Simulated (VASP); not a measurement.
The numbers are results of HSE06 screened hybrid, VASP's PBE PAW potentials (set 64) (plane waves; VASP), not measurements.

VASP input:

File POSCAR:
```
PSi62
1
   10.9370747004     0.0000000000     0.0000000000
    0.0000000000    10.9370747004     0.0000000000
    0.0000000000     0.0000000000    10.9370747004
Si P
62 1
Direct
  0.4993169907   0.9999076740   0.0003154839
  0.6263961183   0.1244766066   0.1244560778
  0.7499840457   0.2499289010   0.9995074362
  0.8753198336   0.3736713818   0.1244511907
  0.7500521560   0.9988849512   0.2494410809
  0.8753788126   0.1244838274   0.3724951408
  0.0001165485   0.9998349094   0.0002972057
  0.1261856807   0.1244485680   0.1246361813
  0.2510802256   0.2502517390   0.0013267562
  0.3782912809   0.3749462883   0.1277997333
  0.5004638368   0.4995667111   0.0009778907
  0.6251556199   0.6220826419   0.1274034262
  0.7497039320   0.7489500592   0.0010527132
  0.8754707551   0.8737268719   0.1244985384
  0.2507173920   0.0003029113   0.2503390897
  0.3768281784   0.1263138142   0.3749683105
  0.5027197825   0.2474185278   0.2501751889
  0.7520755788   0.4972795515   0.2499075222
  0.8735975446   0.6231667063   0.3745775499
  0.4995940505   0.9998511543   0.4999674436
  0.6238204525   0.1272713590   0.6218636198
  0.7519383868   0.2474064082   0.4980768800
  0.8722682932   0.3758955342   0.6215168623
  0.7500561828   0.0007238062   0.7491513920
  0.8751233558   0.1246662734   0.8741851804
  0.9998829809   0.5005659996   0.0002198928
  0.1260138428   0.6241318064   0.1264141132
  0.2494939633   0.7503714475   0.0017297247
  0.3757351764   0.8738056098   0.1265930932
  0.0008940383   0.2498909689   0.2494661424
  0.1248813888   0.3748820940   0.3749442406
  0.2520280134   0.4992935917   0.2530581689
  0.3764791934   0.6234609801   0.3814341779
  0.5006411332   0.7478358258   0.2530493015
  0.6249419962   0.8750328668   0.3749192281
  0.9998272670   0.9999984699   0.5012463925
  0.1259905715   0.1266775766   0.6242605955
  0.2518413496   0.2528790986   0.4994655107
  0.3765469540   0.3813750797   0.6229987135
  0.6184636366   0.6232959042   0.6229589947
  0.7469287977   0.7478390842   0.4992739088
  0.8731619948   0.8737366756   0.6241877169
  0.2496078848   0.0014410813   0.7508343109
  0.3756916352   0.1266491974   0.8742426617
  0.5001958558   0.2531620097   0.7482783797
  0.6249815103   0.3748640493   0.8751046533
  0.7466799110   0.4996152031   0.7481438487
  0.8732592412   0.6242477220   0.8740880966
  0.9996468100   0.7492267307   0.2502361459
  0.1249561414   0.8749810613   0.3742297092
  0.9996791729   0.5001604081   0.4996814490
  0.1236024578   0.6252527501   0.6255632738
  0.2486239313   0.7510643457   0.5027812701
  0.3744409848   0.8760655633   0.6256730452
  0.9989336122   0.2497976682   0.7490938128
  0.1249509750   0.3749012793   0.8746107108
  0.2490483077   0.5021907903   0.7513245069
  0.3745474933   0.6251048630   0.8767928198
  0.4975930810   0.7506345765   0.7514662610
  0.6250246062   0.8749549619   0.8746293338
  0.9984528009   0.7502712403   0.7507627623
  0.1250327290   0.8748789049   0.8748793999
  0.5005255260   0.4992233369   0.4994987378
```

### INCAR
```
SYSTEM = PSi62
PREC = Normal
ENCUT = 400
EDIFF = 1E-5
NELM = 50
ALGO = Normal
LREAL = Auto
LASPH = .TRUE.
ISMEAR = 0
SIGMA = 0.05
GGA = PE
LWAVE = .FALSE.
LCHARG = .FALSE.
NELMIN = 4
ISYM = 0
NELECT = 252.0
ISPIN = 2
NUPDOWN = 2
MAGMOM = 63*0.0317
LORBIT = 10
HFSCREEN = 0.2
AEXX = 0.25
LHFCALC = .TRUE.
PRECFOCK = Fast
ISIF = 0
```

**KPOINTS**
```
Regular mesh
0
gamma
 1 1 1
```

POTCAR, in this order: Si P (PBE.64 set). Program: vasp_gam. Read from the step before: WAVECAR.

Output

### OUTCAR
```
 ion  position               nearest neighbor table
   1  0.499  1.000  0.000-   2 2.37  29 2.37  60 2.38  44 2.38
   2  0.626  0.124  0.124-  17 2.35   3 2.36   5 2.36   1 2.37
   3  0.750  0.250  1.000-   2 2.36   4 2.36  46 2.36  25 2.37
   4  0.875  0.374  0.124-  18 2.35   3 2.36  30 2.36  26 2.37
   5  0.750  0.999  0.249-   6 2.36   2 2.36  35 2.36  14 2.37
   6  0.875  0.124  0.372-  22 2.35  30 2.36   5 2.36  36 2.39
   7  0.000  1.000  0.000-  14 2.37   8 2.37  62 2.37  25 2.37
   8  0.126  0.124  0.125-   9 2.36  15 2.36   7 2.37  30 2.37
   9  0.251  0.250  0.001-   8 2.36  44 2.37  56 2.38  10 2.39
  10  0.378  0.375  0.128-  11 2.36  17 2.36  32 2.37   9 2.39
  11  0.500  0.500  0.001-  10 2.36  12 2.36  46 2.37  58 2.37
  12  0.625  0.622  0.127-  11 2.36  18 2.36  34 2.37  13 2.39
  13  0.750  0.749  0.001-  14 2.36  48 2.37  60 2.38  12 2.39
  14  0.875  0.874  0.124-  13 2.36  49 2.36   7 2.37   5 2.37
  15  0.251  0.000  0.250-   8 2.36  50 2.37  29 2.37  16 2.38
  16  0.377  0.126  0.375-  17 2.35  20 2.36  38 2.37  15 2.38
  17  0.503  0.247  0.250-  16 2.35   2 2.35  10 2.36
  18  0.752  0.497  0.250-  19 2.35   4 2.35  12 2.36
  19  0.874  0.623  0.375-  18 2.35  51 2.36  41 2.37  49 2.38
  20  0.500  1.000  0.500-  21 2.36  16 2.36  54 2.37  35 2.37
  21  0.624  0.127  0.622-  22 2.35  20 2.36  45 2.37  24 2.40
  22  0.752  0.247  0.498-   6 2.35  21 2.35  23 2.35
  23  0.872  0.376  0.622-  22 2.35  51 2.36  47 2.37  55 2.40
  24  0.750  0.001  0.749-  25 2.36  42 2.37  60 2.38  21 2.40
...
```

### OSZICAR
```
       N       E                     dE             d eps       ncg     rms          rms(c)
DAV:   1    -0.393581769017E+03   -0.39358E+03   -0.12453E+01   640   0.794E+00    0.191E+01
DAV:   2    -0.393710960130E+03   -0.12919E+00   -0.40451E-01   736   0.129E+00    0.124E+01
DAV:   3    -0.393704842617E+03    0.61175E-02   -0.60624E-02   720   0.404E-01    0.740E+00
DAV:   4    -0.393703642105E+03    0.12005E-02   -0.19726E-02   704   0.197E-01    0.427E+00
DAV:   5    -0.393703049891E+03    0.59221E-03   -0.57789E-03   720   0.998E-02    0.247E+00
DAV:   6    -0.393703039731E+03    0.10161E-04   -0.32492E-03   720   0.733E-02    0.140E+00
DAV:   7    -0.393703273112E+03   -0.23338E-03   -0.16013E-03   720   0.459E-02    0.797E-01
DAV:   8    -0.393703433604E+03   -0.16049E-03   -0.72671E-04   728   0.278E-02    0.454E-01
DAV:   9    -0.393703541348E+03   -0.10774E-03   -0.40239E-04   720   0.197E-02    0.258E-01
DAV:  10    -0.393703609919E+03   -0.68571E-04   -0.21627E-04   688   0.140E-02    0.147E-01
DAV:  11    -0.393703649231E+03   -0.39312E-04   -0.11679E-04   640   0.103E-02    0.838E-02
DAV:  12    -0.393703671894E+03   -0.22662E-04   -0.63461E-05   584   0.783E-03    0.478E-02
DAV:  13    -0.393703684777E+03   -0.12883E-04   -0.33932E-05   488   0.579E-03    0.274E-02
DAV:  14    -0.393703691986E+03   -0.72092E-05   -0.18432E-05   392   0.441E-03
   1 F= -.39370369E+03 E0= -.39370369E+03  d E =-.366129E-12  mag=     2.0000
```

**OUTCAR**
```
------------------------ aborting loop because EDIFF is reached ----------------------------------------
  volume of cell :     1308.29
      direct lattice vectors                 reciprocal lattice vectors
    10.937074700  0.000000000  0.000000000     0.091432127  0.000000000  0.000000000
     0.000000000 10.937074700  0.000000000     0.000000000  0.091432127  0.000000000
     0.000000000  0.000000000 10.937074700     0.000000000  0.000000000  0.091432127
 POSITION                                       TOTAL-FORCE (eV/Angst)
 -----------------------------------------------------------------------------------
      5.46107     10.93606      0.00345         0.006998      0.009062      0.024127
      6.85094      1.36141      1.36119         0.034036     -0.010421     -0.017001
      8.20263      2.73349     10.93169         0.026347     -0.024414      0.014315
      9.57344      4.08687      1.36113         0.015135     -0.046544     -0.019406
      8.20338     10.92488      2.72816         0.019375     -0.025958     -0.021667
      9.57408      1.36149      4.07401        -0.045400      0.037602     -0.182588
      0.00127     10.93527      0.00325         0.017877     -0.020620      0.000517
      1.38010      1.36110      1.36316        -0.019233      0.004107     -0.011900
      2.74608      2.73702      0.01451         0.020375     -0.021738      0.005319
      4.13740      4.10082      1.39776        -0.028897      0.026636     -0.015512
      5.47361      5.46380      0.01070        -0.009158      0.004924      0.018665
      6.83737      6.80376      1.39342        -0.042325      0.011678     -0.001189
      8.19957      8.19132      0.01151         0.032509     -0.013404      0.011078
      9.57509      9.55602      1.36165         0.000543      0.016045     -0.007835
      2.74211      0.00331      2.73798         0.015253     -0.003937      0.065306
      4.12140      1.38150      4.10106        -0.051521     -0.029917     -0.058112
      5.49828      2.70603      2.73618        -0.128168     -0.180371      0.014700
      8.22551      5.43878      2.73326         0.193714      0.142534      0.015196
      9.55460      6.81562      4.09678         0.009634      0.033787     -0.053836
      5.46410     10.93545      5.46818        -0.015400     -0.003280     -0.003969
      6.82277      1.39198      6.80137        -0.118616      0.040424     -0.049522
      8.22401      2.70590      5.44750         0.161392     -0.150124      0.145579
      9.54006      4.11120      6.79758        -0.042705      0.114744     -0.048048
      8.20342      0.00792      8.19352         0.091199     -0.016594      0.026542
      9.57129      1.36348      9.56103        -0.016788      0.017573     -0.014933
     10.93579      5.47473      0.00240        -0.007768     -0.004625      0.022005
      1.37822      6.82618      1.38260         0.001755      0.023530      0.002252
      2.72873      8.20687      0.01892         0.001251     -0.002485      0.001568
      4.10944      9.55688      1.38456        -0.025432      0.006275     -0.010133
      0.00978      2.73308      2.72843         0.025880     -0.014336     -0.020012
      1.36584      4.10011      4.10079        -0.004734      0.004778     -0.005786
      2.75645      5.46081      2.76772         0.016430     -0.004665     -0.005075
      4.11758      6.81884      4.17177         0.006723     -0.015550     -0.053835
      5.47555      8.17914      2.76762         0.007155     -0.015099     -0.008158
      6.83504      9.57030      4.10052         0.002232     -0.001102      0.000804
     10.93519     10.93706      5.48217         0.006299     -0.006351      0.092656
      1.37797      1.38548      6.82758        -0.014853      0.012744     -0.002945
      2.75441      2.76576      5.46269         0.017349     -0.024236     -0.012620
      4.11832      4.17113      6.81378         0.010546      0.012500     -0.030576
      6.76418      6.81703      6.81335        -0.018263     -0.016956     -0.033492
      8.16922      8.17917      5.46060         0.033163     -0.002291     -0.006560
      9.54984      9.55612      6.82679        -0.017180      0.016988     -0.012112
      2.72998      0.01576      8.21193        -0.002242     -0.024255      0.034963
      4.10897      1.38517      9.56166        -0.032270     -0.001133     -0.008078
      5.47068      2.76885      8.18398         0.005290     -0.013804      0.018663
      6.83547      4.09992      9.57108         0.001171      0.008569     -0.016643
      8.16649      5.46433      8.18251         0.018152     -0.003503      0.024048
      9.55090      6.82744      9.55997        -0.004243      0.019708     -0.010980
     10.93321      8.19435      2.73685         0.009211     -0.009975      0.059155
      1.36665      9.56973      4.09298        -0.013973      0.010287     -0.099290
     10.93357      5.47029      5.46505         0.013635      0.015914     -0.000412
      1.35185      6.83844      6.84183        -0.024741      0.014128      0.009670
      2.71922      8.21445      5.49896         0.020665     -0.015172      0.071732
      4.09529      9.58159      6.84303        -0.015091      0.015559      0.014416
     10.92541      2.73206      8.19289         0.017900     -0.083736      0.025853
      1.36660      4.10032      9.56568        -0.013764      0.012691     -0.042139
      2.72386      5.49250      8.21729         0.033938      0.023791      0.004366
      4.09645      6.83682      9.58955        -0.013644      0.017011     -0.000937
      5.44221      8.20975      8.21884        -0.023867     -0.026381      0.002708
      6.83594      9.56945      9.56589        -0.029960      0.006826     -0.049221
     10.92015      8.20577      8.21115         0.030081      0.002163      0.034874
      1.36749      9.56862      9.56862        -0.022996      0.021396      0.000997
      5.47429      5.46004      5.46306        -0.119979      0.129004      0.172449
 -----------------------------------------------------------------------------------
    total drift:                                0.017927     -0.036047     -0.022620
  FREE ENERGIE OF THE ION-ELECTRON SYSTEM (eV)
  ---------------------------------------------------
  free  energy   TOTEN  =      -393.7036919858 eV

  energy  without entropy=     -393.7036919858  energy(sigma->0) =     -393.70369199

  exchange ACFDT corr.  =         0.00000000  see jH, gK, PRB 81, 115126

 total charge

# of ion       s       p       d       tot
------------------------------------------
    1        0.751   0.946   0.000   1.698
    2        0.749   0.956   0.000   1.706
    3        0.748   0.962   0.000   1.710
    4        0.749   0.956   0.000   1.705
    5        0.748   0.962   0.000   1.710
    6        0.751   0.956   0.000   1.707
    7        0.749   0.956   0.000   1.705
    8        0.747   0.961   0.000   1.708
    9        0.754   0.943   0.000   1.697
   10        0.751   0.945   0.000   1.696
   11        0.748   0.963   0.000   1.711
   12        0.751   0.946   0.000   1.697
   13        0.754   0.945   0.000   1.699
   14        0.747   0.961   0.000   1.709
   15        0.752   0.951   0.000   1.703
   16        0.749   0.955   0.000   1.704
   17        0.790   0.878   0.000   1.668
   18        0.790   0.878   0.000   1.669
   19        0.749   0.955   0.000   1.704
   20        0.748   0.963   0.000   1.711
   21        0.751   0.950   0.000   1.701
   22        0.793   0.853   0.000   1.646
   23        0.751   0.949   0.000   1.700
   24        0.755   0.941   0.000   1.696
   25        0.748   0.960   0.000   1.708
...
```
(Selected blocks of OUTCAR.)

The cell is charged, with a uniform compensating background. The supercell is sampled at Γ alone, which is coarse: total energies, pressure and levels can be off, energies of defects by several tenths of an eV.

The cell is a supercell with a defect, built from Si (diamond): P_Si-vac_Si (phosphorus next to a vacancy), charge +1. The total moment was held at 2 μB (NUPDOWN = 2), a triplet. With its even number of electrons the defect can also be a singlet, which may lie lower, so the energy and forces are those of the imposed triplet and not necessarily of the ground state. The cell's shape comes from a PBE relaxation.
